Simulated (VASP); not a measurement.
These are LDA (Ceperley-Alder, Perdew-Zunger), VASP's LDA PAW potentials (set 64) (plane waves; VASP) values and carry that method's errors.

VASP ran on this input.

### KPOINTS_OPT
```
k-points along high-symmetry lines
16
Line-mode
Reciprocal
  0.000000   0.000000   0.000000 ! GAMMA
  0.500000   0.000000   0.500000 ! X

  0.500000   0.000000   0.500000 ! X
  0.625000   0.250000   0.625000 ! U

  0.375000   0.375000   0.750000 ! K
  0.000000   0.000000   0.000000 ! GAMMA

  0.000000   0.000000   0.000000 ! GAMMA
  0.500000   0.500000   0.500000 ! L

  0.500000   0.500000   0.500000 ! L
  0.500000   0.250000   0.750000 ! W

  0.500000   0.250000   0.750000 ! W
  0.500000   0.000000   0.500000 ! X
```

POSCAR:
```
SnTe
1
    0.0000000000     3.0536791831     3.0536791831
    3.0536791831     0.0000000000     3.0536791831
    3.0536791831     3.0536791831     0.0000000000
Sn Te
1 1
Direct
  0.0000000000   0.0000000000   0.0000000000
  0.5000000000   0.5000000000   0.5000000000
```

KPOINTS:
```
K-points
0
G
8 8 8
```

**INCAR**
```
SYSTEM  =  SnTe
PREC  =  Accurate; ENCUT  =  400; LREAL  =  F
LASPH  =  T
EDIFF  =  1E-7; NELM  =  100; ALGO  =  Normal
LMAXMIX  =  4
ISMEAR  =  0; SIGMA  =  0.05
ISIF  =  2
LWAVE  =  T; LCHARG  =  F; LORBIT  =  11
```

POTCAR, in this order: Sn_d Te (LDA.64 set). Program: vasp_std.

Output

OSZICAR:
```
       N       E                     dE             d eps       ncg     rms          rms(c)
DAV:   1     0.112936858620E+03    0.11294E+03   -0.85209E+03   834   0.144E+03
DAV:   2     0.543196295225E+00   -0.11239E+03   -0.11052E+03   866   0.334E+02
DAV:   3    -0.859932497789E+01   -0.91425E+01   -0.90705E+01  1034   0.918E+01
DAV:   4    -0.882702895542E+01   -0.22770E+00   -0.22766E+00   944   0.159E+01
DAV:   5    -0.883665156462E+01   -0.96226E-02   -0.96225E-02  1152   0.303E+00    0.601E+00
DAV:   6    -0.879502539875E+01    0.41626E-01   -0.78314E-02  1134   0.245E+00    0.376E+00
DAV:   7    -0.878956079570E+01    0.54646E-02   -0.38067E-02  1042   0.131E+00    0.478E-01
DAV:   8    -0.878843858187E+01    0.11222E-02   -0.72082E-03   980   0.806E-01    0.167E-01
DAV:   9    -0.878848370931E+01   -0.45127E-04   -0.48387E-04   944   0.236E-01    0.728E-02
DAV:  10    -0.878846843977E+01    0.15270E-04   -0.57753E-05  1058   0.870E-02    0.305E-02
DAV:  11    -0.878846896132E+01   -0.52155E-06   -0.10538E-05   962   0.359E-02    0.150E-02
DAV:  12    -0.878846872479E+01    0.23653E-06   -0.11652E-06   950   0.157E-02    0.192E-03
DAV:  13    -0.878846873096E+01   -0.61700E-08   -0.64269E-08   490   0.258E-03
   1 F= -.87884687E+01 E0= -.87884687E+01  d E =-.158257E-06
       N       E                     dE             ncg
       N       E                     dE             ncg
       N       E                     dE             ncg
       N       E                     dE             ncg
```

**OUTCAR**
```
------------------------ aborting loop because EDIFF is reached ----------------------------------------
  FORCE on cell =-STRESS in cart. coord.  units (eV):
  Direction    XX          YY          ZZ          XY          YZ          ZX
  --------------------------------------------------------------------------------------
  Total        1.3335461      1.3335461      1.3335461      0.0000000      0.0000000      0.0000000
  in kB       37.5161619     37.5161619     37.5161619      0.0000000      0.0000000      0.0000000
  external PRESSURE =      37.5161619 kB  Pullay stress =       0.0000000 kB
  volume of cell :       56.95
      direct lattice vectors                 reciprocal lattice vectors
     0.000000000  3.053679183  3.053679183    -0.163736912  0.163736912  0.163736912
     3.053679183  0.000000000  3.053679183     0.163736912 -0.163736912  0.163736912
     3.053679183  3.053679183  0.000000000     0.163736912  0.163736912 -0.163736912
 POSITION                                       TOTAL-FORCE (eV/Angst)
 -----------------------------------------------------------------------------------
      0.00000      0.00000      0.00000         0.000000     -0.000000      0.000000
      3.05368      3.05368      3.05368         0.000000      0.000000     -0.000000
 -----------------------------------------------------------------------------------
    total drift:                               -0.000000      0.000000      0.000000
  FREE ENERGIE OF THE ION-ELECTRON SYSTEM (eV)
  ---------------------------------------------------
  free  energy   TOTEN  =        -8.7884687310 eV

  energy  without entropy=       -8.7884685727  energy(sigma->0) =       -8.78846865

 total charge

# of ion       s       p       d       tot
------------------------------------------
    1        1.366   0.834  10.000  12.199
    2        1.394   1.991   0.044   3.429
--------------------------------------------------
tot          2.760   2.825  10.043  15.629
```
(Selected blocks of OUTCAR.)

The compound is SnTe in the rock salt structure, which distorts at low temperature. This cell is one point of a volume scan, at 0.94 of the reference volume.
